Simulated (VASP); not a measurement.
ZnS (zinc blende): the PBEsol highest Γ mode (no LO-TO splitting) against the volume, with the cell scaled uniformly; PBEsol's own equilibrium is at 19.199 Å³/atom. VASP (PAW), 400 eV cut-off, 10×10×10 Γ-centred mesh, Gaussian smearing of 0.010 eV, potentials Zn S.  Fit ln ω as a straight line in ln V.

```tsv
V (Å³/atom)	ln(ω/cm⁻¹)
17.471	5.7932
18.047	5.7386
18.623	5.6846
19.199	5.6342
19.775	5.5795
20.351	5.5249
```

Fit the rows as the text says and predict the value at 16.895.

The slope is -1.75, a mode Grüneisen parameter of 1.75. The line misses the rows by up to 0.0039 and gives 5.8540 at 16.895. The run gave 5.8462, -0.0078 from the line.

Left out are failed runs and those whose mesh is unfit for this quantity.

The compound is ZnS in the zinc blende structure.
